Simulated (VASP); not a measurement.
Method: vdW-DF-cx, VASP's PBE PAW potentials (set 64) (plane waves; VASP).

VASP ran on this input.

**INCAR**
```
AGGAC=0.0
ALGO=Normal
EDIFF=1E-6
EDIFFG=-0.01
ENCUT=520
GGA=CX
IBRION=2
ISIF=3
ISMEAR=0
LASPH=.TRUE.
LCHARG=.FALSE.
LREAL=.FALSE.
LUSE_VDW=.TRUE.
LWAVE=.FALSE.
NELM=100
NSW=60
PREC=Accurate
SIGMA=0.05
SYSTEM=BN
```

File KPOINTS:
```
Regular mesh
0
gamma
11 11 11
0 0 0
```

### POSCAR
```
BN
1
    0.0000000000     1.8075000000     1.8075000000
    1.8075000000     0.0000000000     1.8075000000
    1.8075000000     1.8075000000     0.0000000000
B N
1 1
Direct
  0.0000000000   0.0000000000   0.0000000000
  0.2500000000   0.2500000000   0.2500000000
```

POTCAR, in this order: B N (PBE.64 set). Program: vasp_std.

What VASP printed:

File OSZICAR:
```
       N       E                     dE             d eps       ncg     rms          rms(c)
DAV:   1     0.111768836535E+02    0.11177E+02   -0.53869E+03   960   0.101E+03
DAV:   2    -0.165432525518E+02   -0.27720E+02   -0.27220E+02  1224   0.173E+02
DAV:   3    -0.167424278179E+02   -0.19918E+00   -0.19918E+00  1040   0.183E+01
DAV:   4    -0.167426119312E+02   -0.18411E-03   -0.18411E-03  1224   0.485E-01
DAV:   5    -0.167426120237E+02   -0.92505E-07   -0.92505E-07   984   0.747E-03    0.678E+00
DAV:   6    -0.158652111910E+02    0.87740E+00   -0.35255E+00  1128   0.137E+01    0.332E+00
DAV:   7    -0.157980147504E+02    0.67196E-01   -0.97261E-02  1208   0.289E+00    0.192E+00
DAV:   8    -0.157817487390E+02    0.16266E-01   -0.40819E-02  1056   0.170E+00    0.149E-01
DAV:   9    -0.157818252270E+02   -0.76488E-04   -0.52418E-04   920   0.243E-01    0.729E-02
DAV:  10    -0.157818835443E+02   -0.58317E-04   -0.99808E-05  1232   0.109E-01    0.124E-02
DAV:  11    -0.157818861958E+02   -0.26515E-05   -0.66137E-06   992   0.234E-02    0.757E-03
DAV:  12    -0.157818862569E+02   -0.61073E-07   -0.12965E-06   456   0.952E-03
   1 F= -.15781886E+02 E0= -.15781886E+02  d E =-.157819E+02
       N       E                     dE             d eps       ncg     rms          rms(c)
DAV:   1    -0.157828678703E+02   -0.98167E-03   -0.31205E-02   952   0.182E+00    0.229E-01
DAV:   2    -0.157819229226E+02    0.94495E-03   -0.44041E-03  1000   0.513E-01    0.606E-02
DAV:   3    -0.157818818638E+02    0.41059E-04   -0.12054E-04  1056   0.113E-01    0.250E-02
DAV:   4    -0.157818681676E+02    0.13696E-04   -0.18728E-05  1040   0.391E-02    0.692E-03
DAV:   5    -0.157818677012E+02    0.46643E-06   -0.65710E-07   544   0.708E-03
   2 F= -.15781868E+02 E0= -.15781868E+02  d E =0.185556E-04
       N       E                     dE             d eps       ncg     rms          rms(c)
DAV:   1    -0.157823462419E+02   -0.47807E-03   -0.82300E-03   976   0.939E-01    0.118E-01
DAV:   2    -0.157820979070E+02    0.24833E-03   -0.11526E-03  1024   0.262E-01    0.311E-02
DAV:   3    -0.157820877915E+02    0.10115E-04   -0.31652E-05  1056   0.575E-02    0.129E-02
DAV:   4    -0.157820851561E+02    0.26354E-05   -0.48755E-06  1040   0.200E-02    0.359E-03
DAV:   5    -0.157820852680E+02   -0.11187E-06   -0.16195E-07   448   0.356E-03
   3 F= -.15782085E+02 E0= -.15782085E+02  d E =-.199011E-03
```

File OUTCAR:
```
------------------------ aborting loop because EDIFF is reached ----------------------------------------
  FORCE on cell =-STRESS in cart. coord.  units (eV):
  Direction    XX          YY          ZZ          XY          YZ          ZX
  --------------------------------------------------------------------------------------
  Total        0.0007490      0.0007490      0.0007490      0.0000000      0.0000000      0.0000000
  in kB        0.1012286      0.1012286      0.1012286      0.0000000      0.0000000      0.0000000
  external PRESSURE =       0.1012286 kB  Pullay stress =       0.0000000 kB
  volume of cell :       11.85
      direct lattice vectors                 reciprocal lattice vectors
    -0.000000000  1.809768190  1.809768190    -0.276278477  0.276278477  0.276278477
     1.809768190  0.000000000  1.809768190     0.276278477 -0.276278477  0.276278477
     1.809768190  1.809768190 -0.000000000     0.276278477  0.276278477 -0.276278477
  FREE ENERGIE OF THE ION-ELECTRON SYSTEM (eV)
  ---------------------------------------------------
  free  energy   TOTEN  =       -15.7820852680 eV

  energy  without entropy=      -15.7820852680  energy(sigma->0) =      -15.78208527

 reached required accuracy - stopping structural energy minimisation
```
(Selected blocks of OUTCAR.)

File CONTCAR:
```
BN
   1.00000000000000
    -0.0000000000000000    1.8097681897196221    1.8097681897196221
     1.8097681897196221    0.0000000000000000    1.8097681897196221
     1.8097681897196221    1.8097681897196221   -0.0000000000000000
  B               N
     1     1
Direct
     0.0000000000000000    0.0000000000000000    0.0000000000000000
     0.2500000000000000    0.2500000000000000    0.2500000000000000
```

OUTCAR:
```
 val. band max:        7.3434119414   @ k =   0.0000   0.0000   0.0000

 cond. band min:      11.8587077190   @ k =   0.4545   0.4545   0.0000


 Fermi energy:         7.6413244117

 k-point     1 :       0.0000    0.0000    0.0000
  band No.  band energies     occupation
      1     -12.8345      2.00000
      2       7.3434      2.00000
      3       7.3434      2.00000
      4       7.3434      2.00000
      5      16.1851      0.00000
      6      16.1851      0.00000
      7      16.1851      0.00000
      8      17.6575      0.00000

 k-point     2 :       0.0909    0.0000    0.0000
  band No.  band energies     occupation
      1     -12.6334      2.00000
      2       6.2780      2.00000
      3       7.1321      2.00000
      4       7.1321      2.00000
      5      16.4106      0.00000
      6      16.5059      0.00000
      7      16.5059      0.00000
      8      18.3262      0.00000

 k-point     3 :       0.1818    0.0000    0.0000
  band No.  band energies     occupation
      1     -12.0392      2.00000
      2       3.9039      2.00000
      3       6.6355      2.00000
      4       6.6355      2.00000
      5      16.7393      0.00000
      6      17.2143      0.00000
      7      17.2143      0.00000
      8      19.8065      0.00000

 k-point     4 :       0.2727    0.0000    0.0000
  band No.  band energies     occupation
      1     -11.0872      2.00000
      2       1.2064      2.00000
      3       6.0939      2.00000
      4       6.0939      2.00000
      5      17.0567      0.00000
      6      17.8086      0.00000
      7      17.8086      0.00000
      8      21.1669      0.00000

 k-point     5 :       0.3636    0.0000    0.0000
  band No.  band energies     occupation
      1      -9.8836      2.00000
      2      -1.2947      2.00000
      3       5.6705      2.00000
      4       5.6705      2.00000
      5      17.3142      0.00000
      6      18.0348      0.00000
      7      18.0348      0.00000
...
```

The compound is BN in the zinc blende structure. This run relaxes it. Symmetry was kept, so distortions that lower it aren't found. The conduction band minimum lies at X, which the 11×11×11 mesh misses, so the band edges printed here give a slightly too wide gap.
